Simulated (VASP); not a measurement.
KH in VASP 6.6.1, single-point calculation

INCAR

```
SIGMA = 0.02
ISMEAR = -1
LWAVE = .FALSE.
ENCUT = 150
ISIF = 2
PREC = Accurate
NELM = 81
NBANDS = 12
GGA = PE
EDIFF = 1E-7
NSW = 0
IBRION = -1
LASPH = .TRUE.
LREAL = .FALSE.
LCHARG = .FALSE.
```

KPOINTS

```
KPOINTS created by Atomic Simulation Environment
0
Gamma
8 8 8
0 0 0
```

POSCAR

```
K  H
 1.0000000000000000
     3.3644112236999999    0.0000000000000000    0.0000000000000000
     0.0000000000000000    3.3644112236999999    0.0000000000000000
     0.0000000000000000    0.0000000000000000    3.2961136758000000
 K   H
   1   1
Cartesian
  0.0000000000000000  0.0000000000000000  0.0000000000000000
  1.6822056118499999  1.6822056118499999  1.6480568378999998
```

The recommended PBE PAW datasets give the neutral cell 10 valence electrons.

Command

```
mpirun -np 1 vasp_std
```

Task: How does this run end, and what does it give?

Result: It converged. Results: gap between bands v and c on the k mesh 2.37 eV; least direct gap on the k mesh 3.47 eV; pressure -26.7 GPa. Band v is the last that the valence electrons fill when counted band by band, and c is the next.

OSZICAR

```
N       E                     dE             d eps       ncg     rms          rms(c)
DAV:   1     0.893964803651E+01    0.89396E+01   -0.25049E+03  2064   0.292E+02
DAV:   2    -0.480726082877E+01   -0.13747E+02   -0.13550E+02  2208   0.801E+01
DAV:   3    -0.505027864392E+01   -0.24302E+00   -0.24292E+00  2260   0.829E+00
DAV:   4    -0.505318543641E+01   -0.29068E-02   -0.29067E-02  2108   0.100E+00
DAV:   5    -0.505327815433E+01   -0.92718E-04   -0.92718E-04  2428   0.139E-01    0.783E+00
DAV:   6    -0.462747719488E+01    0.42580E+00   -0.37359E-01  1892   0.339E+00    0.369E+00
DAV:   7    -0.451825209126E+01    0.10923E+00   -0.36425E-01  1928   0.303E+00    0.569E-01
DAV:   8    -0.452390304561E+01   -0.56510E-02   -0.12323E-02  1936   0.627E-01    0.330E-01
DAV:   9    -0.452537583187E+01   -0.14728E-02   -0.11693E-03  2084   0.187E-01    0.478E-02
DAV:  10    -0.452538194761E+01   -0.61157E-05   -0.37966E-05  2032   0.301E-02    0.166E-02
DAV:  11    -0.452538822754E+01   -0.62799E-05   -0.12436E-05  1856   0.145E-02    0.823E-03
DAV:  12    -0.452538769911E+01    0.52843E-06   -0.14745E-06  2100   0.473E-03    0.787E-04
DAV:  13    -0.452538770685E+01   -0.77360E-08   -0.61706E-08  1656   0.851E-04
   1 F= -.45253877E+01 E0= -.45253877E+01  d E =-.342683E-10
```

These settings aren't sound, so the numbers aren't properties of the crystal.

The fault: cutoff far too low.

On sound settings PBE gives a gap of 2.23 eV on its mesh and a pressure of 1.1 GPa for the intended cell. This run's energy (σ→0) differs from it by 68 meV an atom.

Timing: the VASP run behind this (2 atoms in its input) took 2.2 s on one MPI rank of Intel Xeon 6975P-C. The host was shared with other jobs, which can slow a run.
